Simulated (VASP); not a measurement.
# A slab model of Rh(110), part 2 of 2

How does Rh(110) behave as a surface?

VASP 6.6.1; r2SCAN; plane waves and PAW (Rh).

So far: The structure; Vacuum level and density of states.

**2. Vacuum level and density of states (continued)**

The planar average of the electrostatic potential oscillates, so the rows of the table below give means over windows of 1.4 Å about each position, cut where the curve ends. Its maxima inside the range that stand out by 2 % of the span (Å: eV): 9.7: -10.2, 11.1: -10.7, 12.3: -10.7, 13.7: -10.7, 15.0: -10.7, 16.4: -10.2. Its minima: 9.1: -11.9, 10.4: -12.8, 11.6: -12.8, 13.0: -12.8, 14.4: -12.8, 15.7: -12.8, 17.0: -11.9.

Zero at the Fermi level. Planar average of the electrostatic potential against height; means over each step:

height (Å), planar average of the electrostatic potential (eV) and a bar from the least value:
```
     0.70        4.7 ##############################
     2.10        4.7 ##############################
     3.50        4.7 ##############################
     4.90        4.7 ##############################
     6.30        4.6 ##############################
     7.70        2.4 ##########################
     9.10      -10.1 ###
    10.50      -11.5 
    11.90      -11.6 
    13.30      -11.6 
    14.70      -11.6 
    16.10      -11.3 #
    17.50       -6.1 ##########
    18.90        4.2 #############################
    20.30        4.6 ##############################
    21.70        4.7 ##############################
    23.10        4.7 ##############################
    24.50        4.7 ##############################
    25.90        4.7 ##############################
```

Density of states in the PAW spheres, an atom over height of the layer and energy from the Fermi level.

Values in states/eV, 22 rows by 7 columns, each cell a mean:
```
1.75 1.77 1.70 1.64 1.70 1.77 1.75
2.04 1.56 1.22 1.51 1.22 1.56 2.04
2.08 1.27 1.02 1.33 1.02 1.27 2.08
1.93 1.12 1.23 1.14 1.23 1.12 1.93
1.92 1.29 1.39 1.27 1.39 1.29 1.92
2.03 1.24 1.19 1.09 1.19 1.24 2.03
1.86 1.23 1.22 1.08 1.22 1.23 1.86
1.74 1.42 1.51 1.38 1.51 1.42 1.74
1.77 1.78 1.85 1.99 1.85 1.78 1.77
1.34 1.51 1.50 1.73 1.50 1.51 1.34
1.37 1.67 1.30 1.37 1.30 1.67 1.37
1.17 1.60 1.04 1.07 1.04 1.60 1.17
0.79 1.40 1.06 0.97 1.06 1.40 0.79
0.69 1.38 1.31 1.11 1.31 1.38 0.69
0.56 1.51 1.79 1.51 1.79 1.51 0.56
0.35 1.22 1.75 1.73 1.75 1.22 0.35
0.19 0.72 1.25 1.41 1.25 0.72 0.19
0.08 0.26 0.44 0.48 0.44 0.26 0.08
0.02 0.06 0.11 0.12 0.11 0.06 0.02
0.01 0.04 0.07 0.08 0.07 0.04 0.01
0.01 0.03 0.06 0.07 0.06 0.03 0.01
0.00 0.01 0.02 0.02 0.02 0.01 0.00
```
Columns: height of the layer (Å) from 9 to 17.1; rows upwards: energy from the Fermi level (eV) from -7.9 to 0.5.

Force by atom:

```
atom  x (eV/Å)  y (eV/Å)  z (eV/Å)   size
 Rh1     0.000     0.000     0.992  0.992
 Rh2     0.000     0.000    -0.612  0.612
 Rh3     0.000     0.000    -0.214  0.214
 Rh4     0.000     0.000     0.000  0.000
 Rh5     0.000     0.000     0.214  0.214
 Rh6     0.000     0.000     0.612  0.612
 Rh7     0.000     0.000    -0.992  0.992
```

Electrostatic potential energy in the ca plane at fractional y = 0.000, with atoms of Rh within 0.2 Å of it. With pseudopotentials it is smooth inside the atoms' cores, unlike the true potential.

Values in eV, 6 rows by 16 columns, each cell a mean:
```
  6   4 -29 -43  -3 -44 -29 -10 -51 -14 -23 -47  -2   5   6   6
  6   5  -2  -6   2  -6  -3   1  -9   0  -1  -7   4   6   6   6
  6   6   5   4   1   3   2   1   4   1   2   5   6   6   6   6
  6   6   4   3   1   3   2   1   3   2   2   4   5   6   6   6
  6   5  -9 -17   2 -17 -10  -1 -22  -3  -6 -19   3   6   6   6
  6   4 -35 -49  -5 -50 -36 -13 -57 -18 -29 -53  -4   5   6   6
```
Columns run along c (16.0 Å, from fractional 0.23 to 0.85 of the cell; values clipped at the 3rd and 97th percentile), rows up along a (3.8 Å). Atoms in or near the plane, at fractional coordinates: Rh at (0.35, 0.00), Rh at (0.45, 0.00), Rh at (0.55, 0.00), Rh at (0.65, 0.00).

Valence density in the ca plane at fractional y = 0.000, with atoms of Rh within 0.2 Å of it. It is the smooth field of the valence electrons, not physical close to the nuclei.

Values in e/Å³, 6 rows by 16 columns, each cell a mean:
```
0.0 0.0 1.3 2.1 0.4 2.0 1.3 0.6 2.4 0.7 1.1 2.3 0.2 0.0 0.0 0.0
0.0 0.0 0.2 0.5 0.3 0.5 0.4 0.3 0.5 0.3 0.4 0.4 0.1 0.0 0.0 0.0
0.0 0.0 0.1 0.2 0.3 0.2 0.2 0.3 0.2 0.3 0.3 0.1 0.0 0.0 0.0 0.0
0.0 0.0 0.1 0.2 0.3 0.2 0.3 0.3 0.2 0.3 0.3 0.1 0.0 0.0 0.0 0.0
0.0 0.0 0.5 0.8 0.3 0.8 0.6 0.3 0.9 0.4 0.5 0.8 0.1 0.0 0.0 0.0
0.0 0.1 1.7 2.6 0.5 2.6 1.6 0.7 3.1 0.8 1.4 3.0 0.3 0.0 0.0 0.0
```
Columns run along c (16.0 Å, from fractional 0.23 to 0.85 of the cell), rows up along a (3.8 Å). Atoms in or near the plane, at fractional coordinates: Rh at (0.35, 0.00), Rh at (0.45, 0.00), Rh at (0.55, 0.00), Rh at (0.65, 0.00).

ELF in the ca plane at fractional y = 0.000, with atoms of Rh within 0.2 Å of it. It is the smooth field of the valence electrons, not physical close to the nuclei.

Ten even steps from '0' (0.00) to '9' (0.44), each cell a mean:
```
11012330003664100156630003565100142100600000
00011343245665433456553345566532332100360000
00011234566666655567655556666654322100000000
10001223456666544566654456666654321100000000
10001123455665544456654345665553321000000000
00001123456666544566654445666654321100110000
00011223456666555566665556666654321100000000
70011234456665555556655555666654432100000000
31012331014654200256641014565200242100100000
76012320003764100157630002675100033110900000
```
Columns run along c (16.0 Å, from fractional 0.23 to 0.85 of the cell), rows up along a (3.8 Å). Atoms in or near the plane, at fractional coordinates: Rh at (0.35, 0.00), Rh at (0.45, 0.00), Rh at (0.55, 0.00), Rh at (0.65, 0.00).

Only the dipole across the slab is computed (IDIPOL = 3); zeros along the plane are no results.

The map of layer states is cut here 0.5 eV above the Fermi level, so it leaves out the states above that.

The vacuum level lies 4.65 eV above the Fermi level at the upper face; both faces agree, as the slab has next to no dipole.

The program found no field-free point at its default tolerance, but its printed level agrees with the flat part of the planar average.

On this mesh the fine structure of the density of states is sampling noise, and high empty states may be cut by the number of bands.

**3. Putting the energies together**

This step: slab, r2SCAN; plane waves and PAW (VASP 6.6.1).

Derived from the runs above.

**4. Outcome**

- work function of the slab: 4.65 eV

In words: The work function is 4.65 eV at both faces. No atom was relaxed. The cell in the plane was kept as given and was not relaxed here.

Measured cost of a run of the study that this comes from (VASP, SCF, bands and DOS, r2SCAN, Rh, 7 atoms, k-mesh 11×15×1, cutoff 300 eV): 4.2 min on 2 MPI ranks of Intel Xeon 6975P-C (Granite Rapids), shared host.

[Lines on the potential files, build, host, timing and source positions are cut from VASP's logs without a mark.]

[Logs are printed without paths, hosts, clocks, repeated set-up lines and the standing remarks that a program may print on its own settings, such as how far it seeks lower states.]

[Hosts, paths, dates, database ids (printed as entryN), source tags and the programs' standing remarks are cut or masked in the printed files.]

[In band tables of VASP the shares of atoms and orbitals are scaled to a sum of 1 inside the atoms' spheres.]

[Runs that stopped without an error message from VASP are left out.]
